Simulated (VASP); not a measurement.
# CaAlGe (a cell with a defect) in VASP: single point with PBE

Aim: the single point of CaAlGe (a cell with a defect) with PBE.

All numbers are computed with VASP 6.6.1; they aren't measurements. Logs are shortened: lines on timing, memory, paths and dates and some standing lists are left out, and cuts for length are marked.

## Step 1: The crystal as given

The cell holds a defect, 12 atoms: a = 7.581 Å, b = 4.477 Å, c = 8.455 Å, α = 89.38°, β = 89.89°, γ = 90.01°.

The cell was built by a generator and needn't be a form met in nature.

## Step 2: Single point, PBE

Contents of INCAR:

```
SYSTEM = CaAlGe
PREC = Accurate
ENCUT = 520
EDIFF = 1E-6
ISMEAR = -1
SIGMA = 0.1
LREAL = .False.
LASPH = .True.
NELM = 100
ALGO = Fast
ISIF = 2
LWAVE = .False.
LCHARG = .False.
GGA = PE
NBANDS = 66
```

Contents of KPOINTS:

```
Automatic mesh
0
Gamma
  3 4 2
  0.5 0.5 0
```

Contents of POSCAR:

```
CaAlGe
1.0
    7.5812710000     -0.0008170000      0.0074740000
   -0.0004840000      4.4766670000      0.0243080000
    0.0083290000      0.0457050000      8.4547780000
Ca Ge Al
4 4 4
Direct
    0.0440860000      0.2041260000      0.6846870000
    0.4671160000      0.7034200000      0.1565040000
    0.5232970000      0.2556710000      0.8175480000
    0.9864070000      0.7274430000      0.3309150000
    0.2563300000      0.2325620000      0.3834860000
    0.2196260000      0.7406070000      0.8857350000
    0.7070470000      0.7870500000      0.6001040000
    0.3458500000      0.7715990000      0.5607530000
    0.7761720000      0.2452730000      0.1196850000
    0.1127940000      0.2387860000      0.0811810000
    0.6598910000      0.2360290000      0.4089100000
    0.8542570000      0.7312320000      0.9225310000
```

Potentials or basis: VASP PAW PBE potentials, release 64 (Ca_sv, Ge_d, Al).

The run is started by

```bash
$ cat potpaw_PBE.64/Ca_sv/POTCAR potpaw_PBE.64/Ge_d/POTCAR potpaw_PBE.64/Al/POTCAR > POTCAR
$ mpirun -np 1 vasp_std > vasp.out
```

OUTCAR:

```text
SYSTEM = CaAlGe
   PREC = Accurate
   ENCUT = 520
   EDIFF = 1E-6
   ISMEAR = -1
   LREAL = .False.
   LASPH = .True.
   NELM = 100
   ISIF = 2
   GGA = PE

 ion  position               nearest neighbor table
   1  0.044  0.204  0.685-   6 2.98   5 3.01  12 3.24
   2  0.467  0.703  0.157-   6 2.97   9 3.13
   3  0.523  0.256  0.818-   9 3.20
   4  0.986  0.727  0.331-   5 3.05  10 3.20   9 3.24  10 3.24
   5  0.256  0.233  0.383-   8 2.63  10 2.78   1 3.01   4 3.05  11 3.07
   6  0.220  0.741  0.886-  12 2.79  10 2.89  10 2.90   8 2.91   2 2.97   1 2.98
   7  0.707  0.787  0.600-  11 2.59   8 2.76  12 2.96  11 2.99
   8  0.346  0.772  0.561-   5 2.63   7 2.76   6 2.91
   9  0.776  0.245  0.120-  10 2.57  11 2.60  12 2.79  12 2.92   2 3.13   3 3.20   4 3.24
  10  0.113  0.239  0.081-   9 2.57   5 2.78   6 2.89   6 2.90   4 3.20  12 3.23   4 3.24  12 3.30

  11  0.660  0.236  0.409-   7 2.59   9 2.60   7 2.99   5 3.07
  12  0.854  0.731  0.923-   6 2.79   9 2.79   9 2.92   7 2.96  10 3.23   1 3.24  10 3.30

  LATTYP: Found a triclinic cell.
 ALAT       =     9.5239868929
 B/A-ratio  =     0.4700482132
 C/A-ratio  =     0.7960190216
 COS(alpha) =     0.0002105254
 COS(beta)  =     0.0018481420
 COS(gamma) =     0.4604291719

  Lattice vectors:

 A1 = (   0.0088130000,  -4.4309620000,   8.4304700000)
 A2 = (   0.0004840000,  -4.4766670000,  -0.0243080000)
 A3 = (   7.5812710000,  -0.0008170000,   0.0074740000)

Analysis of symmetry for initial positions (statically):
=====================================================================
 Subroutine PRICEL returns:
 Original cell was already a primitive cell.

 Routine SETGRP: Setting up the symmetry group for a
 triclinic supercell.

 Subroutine GETGRP returns: Found  1 space group operations
 (whereof  1 operations were pure point group operations)
 out of a pool of  2 trial point group operations.

The static configuration has the point symmetry C_1 .

Analysis of symmetry for dynamics (positions and initial velocities):
=====================================================================
 Subroutine PRICEL returns:
 Original cell was already a primitive cell.

 Routine SETGRP: Setting up the symmetry group for a
 triclinic supercell.

 Subroutine GETGRP returns: Found  1 space group operations
 (whereof  1 operations were pure point group operations)
 out of a pool of  2 trial point group operations.

The dynamic configuration has the point symmetry C_1 .
[... 116 lines left out ...]
   PSTRESS=    0.0 pullay stress
   NELECT =     108.0000    total number of electrons
   NUPDOWN=      -1.0000    fix difference up-down
   EMIN   =  10.00;   EMAX   =-10.00  energy-range for DOS
   EFERMI =   0.00;   METHOD = LEGACY
   ISMEAR =    -1;   SIGMA  =   0.10  broadening in eV -4-tet -1-fermi 0-gaus
   EFERMI_NEDOS =   21; number of points for ismear=-14 and -15
   IALGO  =     68    algorithm
   IMIX   =      4    mixing-type and parameters
     AMIX     =   0.40;   BMIX     =  1.00
     AMIX_MAG =   1.60;   BMIX_MAG =  1.00
  volume/ion in A,a.u.               =      23.91       161.36
  Fermi-wavevector in a.u.,A,eV,Ry     =   1.182009  2.233673 19.009317  1.397145
  Thomas-Fermi vector in A             =   2.318271
   LORBIT       =      0    0 simple, 1 ext, 2 COOP (PROOUT), +10 PAW based schemes
   GGA     = PE    functional components
   LHFCALC =     F    Hartree Fock is set to
   AEXX    =    0.0000 exact exchange contribution
   IVDW    =     0    specifies the selected vdW correction
   LEPSILON=     F    determine dielectric tensor
   LRPA    =     F    only Hartree local field effects (RPA)
 non-spin polarized calculation
 RMM-DIIS sequential band-by-band and
  energy-cutoff  :      520.00
  volume of cell :      286.94
 maximum number of plane-waves:      7745
   NGX = 29   NGY = 17   NGZ = 31

 number of electron     108.0000016 magnetization

 Free energy of the ion-electron system (eV)
  ---------------------------------------------------
  ext. energy  EPLUGINS =         0.00000000
  ---------------------------------------------------
  free energy    TOTEN  =       -44.41264005 eV

  energy without entropy =      -44.22635436  energy(sigma->0) =      -44.31949720

 E-fermi :   4.8226     XC(G=0):  -9.4862

 val. band max:        4.7966643328   @ k =   0.5000   0.3750  -0.0000
 cond. band min:       4.8340928369   @ k =   0.1667   0.1250  -0.0000
 fundamental gap:      0.0374285040
 Fermi energy:         4.8226228302

 k-point     1 :       0.1667    0.1250   -0.0000
  band No.  band energies     occupation
      1     -36.7121      2.00000
      2     -36.6060      2.00000
      3     -36.4867      2.00000
      4     -36.4088      2.00000
      5     -19.9130      2.00000
      6     -19.8973      2.00000
[... 817 lines left out ...]
     65       7.8281      0.00000
     66       7.9864      0.00000

------------------------ aborting loop because EDIFF is reached ----------------------------------------

  FORCE on cell =-STRESS in cart. coord.  units (eV):
  Direction    XX          YY          ZZ          XY          YZ          ZX
  --------------------------------------------------------------------------------------
  -------------------------------------------------------------------------------------
  Total       -5.0585946     -5.0628116      0.0513437     -0.7940949     -0.1650983     -0.3781195
  in kB      -28.2458476    -28.2693943      0.2866898     -4.4340146     -0.9218652     -2.1113187
  external PRESSURE =     -18.7428507 kB  Pullay stress =       0.0000000 kB

 VOLUME and BASIS-vectors are now :
 -----------------------------------------------------------------------------
  energy-cutoff  :      520.00
  volume of cell :      286.94
      direct lattice vectors                 reciprocal lattice vectors
     7.581271000 -0.000817000  0.007474000     0.131904134  0.000014967 -0.000130023
    -0.000484000  4.476667000  0.024308000     0.000025264  0.223387035 -0.001207615
     0.008329000  0.045705000  8.454778000    -0.000116676 -0.000642265  0.118279904

 POSITION                                       TOTAL-FORCE (eV/Angst)
 -----------------------------------------------------------------------------------
      0.33983      0.94506      5.79417        -0.521863      0.506545      0.090261
      3.54230      3.15575      1.34380         0.069074      0.368106      0.748604
      3.97394      1.18149      6.92231        -0.043490     -0.048955     -0.379807
      7.48062      3.27084      2.82287        -0.187293      0.043522     -0.173009
      1.94639      1.05842      3.24986         0.757680      0.262180     -0.326243
      1.67206      3.35575      7.50834        -0.381196     -0.134679      0.307045
      5.36493      3.55021      5.09816         0.217668     -0.716279     -0.003691
      2.62628      3.47954      4.76238         0.185222     -0.340990      0.076090
      5.88525      1.10284      1.02367        -0.265229     -0.330989     -0.753027
      0.85568      1.07258      0.69301         0.774803     -0.153573     -0.458680
      5.00610      1.07477      3.46791        -0.506636      0.387723      0.397701
      6.48368      3.31495      7.82395        -0.098740      0.157389      0.474756
 -----------------------------------------------------------------------------------
    total drift:                               -0.001168     -0.000404     -0.000779

  FREE ENERGIE OF THE ION-ELECTRON SYSTEM (eV)
  ---------------------------------------------------
  free  energy   TOTEN  =       -44.4126400463 eV

  energy  without entropy=      -44.2263543576  energy(sigma->0) =      -44.31949720
```

Run time: 11 min. Hardware: 1 thread of Intel Xeon 6975P-C (Granite Rapids), shared host; peak memory 0.46 GiB.

What came out:

```
Free energy            : -44.4126 eV
Pressure               : -1.9 GPa
Largest force          : 0.913 eV/Å
Band gap on the k mesh : none (metal or under the smearing width)
```

Forces on the atoms (eV/Å):
```
Ca  -0.522  0.507  0.090
Ca   0.069  0.368  0.749
Ca  -0.043 -0.049 -0.380
Ca  -0.187  0.044 -0.173
Ge   0.758  0.262 -0.326
Ge  -0.381 -0.135  0.307
Ge   0.218 -0.716 -0.004
Ge   0.185 -0.341  0.076
Al  -0.265 -0.331 -0.753
Al   0.775 -0.154 -0.459
Al  -0.507  0.388  0.398
Al  -0.099  0.157  0.475
```

Caveat: the k mesh is coarse (spacing up to 0.37 Å⁻¹), so the values aren't converged.
